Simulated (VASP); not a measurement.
Computed with PBEsol GGA, VASP's PBE PAW potentials (set 64) (plane waves; VASP).

The input files of a VASP run:

**POSCAR**
```
Li2Te
1
    0.0000000000     3.2249076298     3.2249076298
    3.2249076298     0.0000000000     3.2249076298
    3.2249076298     3.2249076298     0.0000000000
Li Te
2 1
Direct
  0.2500000000   0.2500000000   0.2500000000
  0.7500000000   0.7500000000   0.7500000000
  0.0000000000   0.0000000000   0.0000000000
```

INCAR:
```
ALGO=Normal
EDIFF=1E-7
ENCUT=650
GGA=PS
IBRION=6
ISIF=3
ISMEAR=0
LASPH=.TRUE.
LCHARG=.FALSE.
LMAXMIX=4
LREAL=.FALSE.
LWAVE=.FALSE.
NELM=100
NFREE=2
NSW=1
POTIM=0.015
PREC=Accurate
SIGMA=0.05
SYSTEM=Li2Te
```

### KPOINTS
```
Automatic mesh
0
Gamma
6 6 6
0 0 0
```

POTCAR, in this order: Li_sv Te (PBE.64 set). Program: vasp_std.

Output of the run:

**OUTCAR**
```
 ion  position               nearest neighbor table
   1  0.250  0.250  0.250-   3 2.79   3 2.79   3 2.79   3 2.79
   2  0.750  0.750  0.750-   3 2.79   3 2.79   3 2.79   3 2.79
   3  0.000  0.000  0.000-   2 2.79   2 2.79   2 2.79   1 2.79   1 2.79   1 2.79   2 2.79   1 2.79
  LATTYP: Found a face centered cubic cell.
 ALAT       =     6.4498152596
 Subroutine PRICEL returns:
 Original cell was already a primitive cell.
 Subroutine GETGRP returns: Found 48 space group operations
The static configuration has the point symmetry O_h .
The dynamic configuration has the point symmetry O_h .
 Subroutine INISYM returns: Found 48 space group operations
 Subroutine IBZKPT returns following result:
 Found     16 irreducible k-points:

 Following reciprocal coordinates:
            Coordinates               Weight
  0.000000  0.000000  0.000000      1.000000
  0.166667  0.000000  0.000000      8.000000
  0.333333  0.000000  0.000000      8.000000
  0.500000  0.000000  0.000000      4.000000
  0.166667  0.166667  0.000000      6.000000
  0.333333  0.166667  0.000000     24.000000
  0.500000  0.166667  0.000000     24.000000
 -0.333333  0.166667  0.000000     24.000000
 -0.166667  0.166667  0.000000     12.000000
  0.333333  0.333333  0.000000      6.000000
  0.500000  0.333333  0.000000     24.000000
 -0.333333  0.333333  0.000000     12.000000
  0.500000  0.500000  0.000000      3.000000
  0.500000  0.333333  0.166667     24.000000
 -0.333333  0.333333  0.166667     24.000000
 -0.333333  0.500000  0.166667     12.000000
 Subroutine IBZKPT_HF returns following result:
   k-points           NKPTS =     16   k-points in BZ     NKDIM =     16   number of bands    NBANDS=     10
   number of dos      NEDOS =    301   number of ions     NIONS =      3
   total plane-waves  NPLWV =  64000
   dimension x,y,z NGX =    40 NGY =   40 NGZ =   40
   dimension x,y,z NGXF=    80 NGYF=   80 NGZF=   80
   ions per type =               2   1
...
```

OSZICAR:
```
...
DAV:   8    -0.105367904115E+02   -0.22547E-06   -0.26840E-07  1430   0.522E-03    0.110E-03
DAV:   9    -0.105367904149E+02   -0.34381E-08   -0.16119E-08   798   0.145E-03
   8 F= -.10536790E+02 E0= -.10536790E+02  d E =-.986502E-17
       N       E                     dE             d eps       ncg     rms          rms(c)
DAV:   1    -0.105491134589E+02   -0.12323E-01   -0.61052E-01  1396   0.721E+00    0.725E-01
DAV:   2    -0.105410450596E+02    0.80684E-02   -0.13648E-02  1622   0.106E+00    0.433E-01
DAV:   3    -0.105367297031E+02    0.43154E-02   -0.13535E-02  1688   0.733E-01    0.612E-02
DAV:   4    -0.105367843997E+02   -0.54697E-04   -0.56508E-04  1708   0.177E-01    0.344E-02
DAV:   5    -0.105367891267E+02   -0.47270E-05   -0.17872E-05  2176   0.487E-02    0.117E-02
DAV:   6    -0.105367894829E+02   -0.35612E-06   -0.76814E-06  1608   0.258E-02    0.711E-03
DAV:   7    -0.105367896354E+02   -0.15250E-06   -0.62038E-07  1892   0.838E-03    0.249E-03
DAV:   8    -0.105367896279E+02    0.74557E-08   -0.76446E-09   842   0.106E-03
   9 F= -.10536790E+02 E0= -.10536790E+02  d E =-.990385E-17
       N       E                     dE             d eps       ncg     rms          rms(c)
DAV:   1    -0.105438194232E+02   -0.70298E-02   -0.57889E-01  1442   0.718E+00    0.494E-01
DAV:   2    -0.105403036393E+02    0.35158E-02   -0.90333E-03  1710   0.918E-01    0.302E-01
DAV:   3    -0.105369864281E+02    0.33172E-02   -0.66132E-03  1728   0.523E-01    0.363E-02
DAV:   4    -0.105369170516E+02    0.69377E-04   -0.33760E-04  1784   0.133E-01    0.229E-02
DAV:   5    -0.105368115341E+02    0.10552E-03   -0.59494E-05  2018   0.591E-02    0.727E-03
DAV:   6    -0.105367907635E+02    0.20771E-04   -0.11511E-05  1846   0.261E-02    0.394E-03
DAV:   7    -0.105367900573E+02    0.70622E-06   -0.11695E-06  1806   0.779E-03    0.113E-03
DAV:   8    -0.105367901257E+02   -0.68372E-07   -0.42379E-08  1024   0.156E-03
  10 F= -.10536790E+02 E0= -.10536790E+02  d E =-.987952E-17
       N       E                     dE             d eps       ncg     rms          rms(c)
DAV:   1    -0.105490624300E+02   -0.12272E-01   -0.65125E-01  1444   0.759E+00    0.725E-01
DAV:   2    -0.105410478564E+02    0.80146E-02   -0.14073E-02  1640   0.108E+00    0.433E-01
DAV:   3    -0.105367281862E+02    0.43197E-02   -0.13506E-02  1632   0.732E-01    0.614E-02
DAV:   4    -0.105367837304E+02   -0.55544E-04   -0.58234E-04  1734   0.181E-01    0.343E-02
DAV:   5    -0.105367891021E+02   -0.53718E-05   -0.20495E-05  2238   0.506E-02    0.115E-02
DAV:   6    -0.105367894405E+02   -0.33832E-06   -0.79285E-06  1628   0.258E-02    0.673E-03
DAV:   7    -0.105367895508E+02   -0.11031E-06   -0.66437E-07  1766   0.831E-03    0.236E-03
DAV:   8    -0.105367895267E+02    0.24061E-07   -0.13657E-08   908   0.131E-03
  11 F= -.10536790E+02 E0= -.10536790E+02  d E =-.990146E-17
       N       E                     dE             d eps       ncg     rms          rms(c)
DAV:   1    -0.105427512316E+02   -0.59617E-02   -0.52264E-01  1454   0.671E+00    0.494E-01
DAV:   2    -0.105395930112E+02    0.31582E-02   -0.88652E-03  1734   0.883E-01    0.302E-01
DAV:   3    -0.105368678258E+02    0.27252E-02   -0.63829E-03  1672   0.528E-01    0.371E-02
DAV:   4    -0.105368415301E+02    0.26296E-04   -0.39280E-04  1784   0.140E-01    0.227E-02
DAV:   5    -0.105367968778E+02    0.44652E-04   -0.60315E-05  1982   0.597E-02    0.766E-03
DAV:   6    -0.105367914256E+02    0.54522E-05   -0.10881E-05  1888   0.253E-02    0.392E-03
DAV:   7    -0.105367904234E+02    0.10021E-05   -0.11106E-06  1850   0.766E-03    0.143E-03
DAV:   8    -0.105367903824E+02    0.41083E-07   -0.39110E-08   968   0.151E-03
  12 F= -.10536790E+02 E0= -.10536790E+02  d E =-.985664E-17
       N       E                     dE             d eps       ncg     rms          rms(c)
DAV:   1    -0.105490944232E+02   -0.12304E-01   -0.62943E-01  1464   0.737E+00    0.725E-01
DAV:   2    -0.105410471541E+02    0.80473E-02   -0.13733E-02  1668   0.106E+00    0.433E-01
DAV:   3    -0.105367290730E+02    0.43181E-02   -0.13552E-02  1650   0.733E-01    0.616E-02
DAV:   4    -0.105367838770E+02   -0.54804E-04   -0.57753E-04  1736   0.180E-01    0.343E-02
DAV:   5    -0.105367895187E+02   -0.56417E-05   -0.20426E-05  2252   0.514E-02    0.116E-02
DAV:   6    -0.105367894428E+02    0.75892E-07   -0.79353E-06  1646   0.248E-02    0.683E-03
DAV:   7    -0.105367895771E+02   -0.13425E-06   -0.61270E-07  1804   0.823E-03    0.255E-03
DAV:   8    -0.105367895598E+02    0.17277E-07   -0.11595E-08   934   0.125E-03
  13 F= -.10536790E+02 E0= -.10536790E+02  d E =-.989417E-17
       N       E                     dE             d eps       ncg     rms          rms(c)
DAV:   1    -0.105408188208E+02   -0.40292E-02   -0.11144E+00   952   0.111E+01    0.344E-01
DAV:   2    -0.105399220310E+02    0.89679E-03   -0.10422E-02  1172   0.104E+00    0.213E-01
DAV:   3    -0.105378802898E+02    0.20417E-02   -0.32817E-03  1204   0.389E-01    0.239E-02
DAV:   4    -0.105378390307E+02    0.41259E-04   -0.22820E-04  1296   0.107E-01    0.165E-02
DAV:   5    -0.105378066615E+02    0.32369E-04   -0.21051E-05  1368   0.378E-02    0.316E-03
DAV:   6    -0.105378024916E+02    0.41699E-05   -0.21366E-06  1374   0.115E-02    0.144E-03
DAV:   7    -0.105378027422E+02   -0.25068E-06   -0.69857E-08   862   0.229E-03    0.648E-04
DAV:   8    -0.105378030139E+02   -0.27165E-06   -0.16766E-08   636   0.134E-03    0.114E-04
DAV:   9    -0.105378031107E+02   -0.96850E-07   -0.47571E-09   626   0.702E-04
  14 F= -.10537803E+02 E0= -.10537803E+02  d E =-.320157E-17
       N       E                     dE             d eps       ncg     rms          rms(c)
DAV:   1    -0.105372360786E+02    0.56694E-03   -0.23613E+00   920   0.159E+01    0.127E-01
DAV:   2    -0.105378172892E+02   -0.58121E-03   -0.64068E-03   976   0.824E-01    0.700E-02
DAV:   3    -0.105378013700E+02    0.15919E-04   -0.12488E-04  1474   0.113E-01    0.179E-02
DAV:   4    -0.105378028747E+02   -0.15047E-05   -0.97927E-06  1224   0.289E-02    0.404E-03
DAV:   5    -0.105378031188E+02   -0.24409E-06   -0.58826E-07  1490   0.833E-03    0.249E-03
DAV:   6    -0.105378031652E+02   -0.46445E-07   -0.17099E-07   854   0.514E-03
  15 F= -.10537803E+02 E0= -.10537803E+02  d E =-.320354E-17
       N       E                     dE             d eps       ncg     rms          rms(c)
DAV:   1    -0.105367841321E+02    0.10190E-02   -0.96855E-01   604   0.103E+01    0.996E-02
DAV:   2    -0.105376969116E+02   -0.91278E-03   -0.96210E-03   662   0.919E-01    0.454E-02
DAV:   3    -0.105376872418E+02    0.96698E-05   -0.14493E-04   980   0.107E-01    0.290E-02
DAV:   4    -0.105376781459E+02    0.90959E-05   -0.34418E-05   700   0.445E-02    0.749E-03
DAV:   5    -0.105376774266E+02    0.71930E-06   -0.32451E-06   772   0.138E-02    0.470E-03
DAV:   6    -0.105376770985E+02    0.32819E-06   -0.14231E-07   822   0.307E-03    0.367E-03
DAV:   7    -0.105376766110E+02    0.48747E-06   -0.21907E-07   630   0.389E-03    0.265E-04
DAV:   8    -0.105376765883E+02    0.22674E-07   -0.25571E-08   364   0.114E-03
  16 F= -.10537677E+02 E0= -.10537677E+02  d E =-.690329E-17
       N       E                     dE             d eps       ncg     rms          rms(c)
DAV:   1    -0.105368649322E+02    0.81168E-03   -0.37410E-01   626   0.310E+00    0.121E-01
DAV:   2    -0.105377242969E+02   -0.85936E-03   -0.10173E-02   672   0.633E-01    0.471E-02
DAV:   3    -0.105376820507E+02    0.42246E-04   -0.43069E-04   988   0.129E-01    0.205E-02
DAV:   4    -0.105376759104E+02    0.61403E-05   -0.58279E-05   654   0.518E-02    0.699E-03
DAV:   5    -0.105376765608E+02   -0.65041E-06   -0.52997E-06   702   0.164E-02    0.930E-03
DAV:   6    -0.105376765843E+02   -0.23494E-07   -0.41659E-07   808   0.491E-03
  17 F= -.10537677E+02 E0= -.10537677E+02  d E =-.691064E-17
```

OUTCAR:
```
------------------------ aborting loop because EDIFF is reached ----------------------------------------
  FORCE on cell =-STRESS in cart. coord.  units (eV):
  Direction    XX          YY          ZZ          XY          YZ          ZX
  --------------------------------------------------------------------------------------
  Total       -0.0334673     -0.0324356     -0.0324356     -0.0000000      0.0000000     -0.0000000
  in kB       -0.7993720     -0.7747316     -0.7747316     -0.0000000      0.0000000     -0.0000000
  external PRESSURE =      -0.7829451 kB  Pullay stress =       0.0000000 kB
  volume of cell :       67.08
      direct lattice vectors                 reciprocal lattice vectors
     0.000000000  3.224907630  3.224907630    -0.155043200  0.155043200  0.155043200
     3.224907630  0.000000000  3.224907630     0.155043200 -0.155043200  0.155043200
     3.224907630  3.224907630  0.000000000     0.155043200  0.155043200 -0.155043200
 POSITION                                       TOTAL-FORCE (eV/Angst)
 -----------------------------------------------------------------------------------
      1.61245      1.61245      1.61245        -0.023345      0.000000      0.000000
      4.83736      4.83736      4.83736        -0.023345      0.000000      0.000000
     -0.01500      0.00000      0.00000         0.046690      0.000000      0.000000
 -----------------------------------------------------------------------------------
    total drift:                                0.000005     -0.000000     -0.000000
  FREE ENERGIE OF THE ION-ELECTRON SYSTEM (eV)
  ---------------------------------------------------
  free  energy   TOTEN  =       -10.5376765843 eV

  energy  without entropy=      -10.5376765843  energy(sigma->0) =      -10.53767658

   1 f  =    9.162541 THz    57.569944 2PiTHz  305.629476 cm-1    37.893208 meV
             X         Y         Z           dx          dy          dz
      1.612454  1.612454  1.612454     0.037215   -0.551310   -0.441216
      4.837361  4.837361  4.837361    -0.037215    0.551310    0.441216
      0.000000  0.000000  0.000000     0.000000    0.000000    0.000000

   2 f  =    9.162541 THz    57.569944 2PiTHz  305.629476 cm-1    37.893208 meV
             X         Y         Z           dx          dy          dz
      1.612454  1.612454  1.612454     0.632111   -0.170915    0.266879
      4.837361  4.837361  4.837361    -0.632111    0.170915   -0.266879
      0.000000  0.000000  0.000000     0.000000   -0.000000    0.000000

   3 f  =    9.162541 THz    57.569944 2PiTHz  305.629476 cm-1    37.893208 meV
             X         Y         Z           dx          dy          dz
      1.612454  1.612454  1.612454     0.314724    0.408467   -0.483843
      4.837361  4.837361  4.837361    -0.314724   -0.408467    0.483843
      0.000000  0.000000  0.000000     0.000000   -0.000000    0.000000

   4 f  =    7.776841 THz    48.863335 2PiTHz  259.407505 cm-1    32.162417 meV
             X         Y         Z           dx          dy          dz
      1.612454  1.612454  1.612454     0.000000    0.000000    0.671323
      4.837361  4.837361  4.837361     0.000000    0.000000    0.671323
      0.000000  0.000000  0.000000     0.000000    0.000000   -0.314087

   5 f  =    7.776841 THz    48.863335 2PiTHz  259.407505 cm-1    32.162417 meV
             X         Y         Z           dx          dy          dz
      1.612454  1.612454  1.612454    -0.671323   -0.000000    0.000000
      4.837361  4.837361  4.837361    -0.671323   -0.000000   -0.000000
      0.000000  0.000000  0.000000     0.314087   -0.000000    0.000000

   6 f  =    7.776841 THz    48.863335 2PiTHz  259.407505 cm-1    32.162417 meV
             X         Y         Z           dx          dy          dz
      1.612454  1.612454  1.612454     0.000000   -0.671323   -0.000000
      4.837361  4.837361  4.837361     0.000000   -0.671323    0.000000
      0.000000  0.000000  0.000000     0.000000    0.314087    0.000000

   7 f/i=    0.004518 THz     0.028387 2PiTHz    0.150702 cm-1     0.018685 meV
             X         Y         Z           dx          dy          dz
      1.612454  1.612454  1.612454     0.052723    0.215744    0.000000
      4.837361  4.837361  4.837361     0.052723    0.215744   -0.000000
      0.000000  0.000000  0.000000     0.225380    0.922254    0.000000

   8 f/i=    0.004518 THz     0.028387 2PiTHz    0.150702 cm-1     0.018685 meV
             X         Y         Z           dx          dy          dz
      1.612454  1.612454  1.612454     0.000000    0.000000   -0.222093
      4.837361  4.837361  4.837361     0.000000    0.000000   -0.222093
      0.000000  0.000000  0.000000     0.000000    0.000000   -0.949394

   9 f/i=    0.004518 THz     0.028387 2PiTHz    0.150702 cm-1     0.018685 meV
             X         Y         Z           dx          dy          dz
      1.612454  1.612454  1.612454    -0.215744    0.052723    0.000000
      4.837361  4.837361  4.837361    -0.215744    0.052723   -0.000000
      0.000000  0.000000  0.000000    -0.922254    0.225380    0.000000

 ELASTIC MODULI CONTR FROM IONIC RELAXATION (kBar)
 Direction    XX          YY          ZZ          XY          YZ          ZX
 --------------------------------------------------------------------------------
 XX          -0.0000     -0.0000      0.0000     -0.0000     -0.0000      0.0000
 YY          -0.0000     -0.0000      0.0000     -0.0000     -0.0000      0.0000
 ZZ           0.0000      0.0000      0.0000      0.0000      0.0000      0.0000
 XY          -0.0000     -0.0000      0.0000    -48.0957     -0.0000      0.0000
 YZ          -0.0000     -0.0000      0.0000     -0.0000    -48.0957      0.0000
 ZX           0.0000      0.0000      0.0000      0.0000      0.0000    -48.0957
 --------------------------------------------------------------------------------

 TOTAL ELASTIC MODULI (kBar)
 Direction    XX          YY          ZZ          XY          YZ          ZX
 --------------------------------------------------------------------------------
 XX         480.9625    167.8799    167.8799     -0.0000     -0.0000      0.0000
 YY         167.8799    480.9625    167.8799      0.0000      0.0000      0.0000
 ZZ         167.8799    167.8799    480.9625     -0.0000     -0.0000     -0.0000
 XY          -0.0000      0.0000     -0.0000    215.1637     -0.0000      0.0000
 YZ          -0.0000      0.0000     -0.0000     -0.0000    215.1637      0.0000
 ZX           0.0000      0.0000     -0.0000      0.0000      0.0000    215.1637
 --------------------------------------------------------------------------------
```
(Selected blocks of OUTCAR.)

The compound is Li2Te in the antifluorite structure. It was relaxed first.
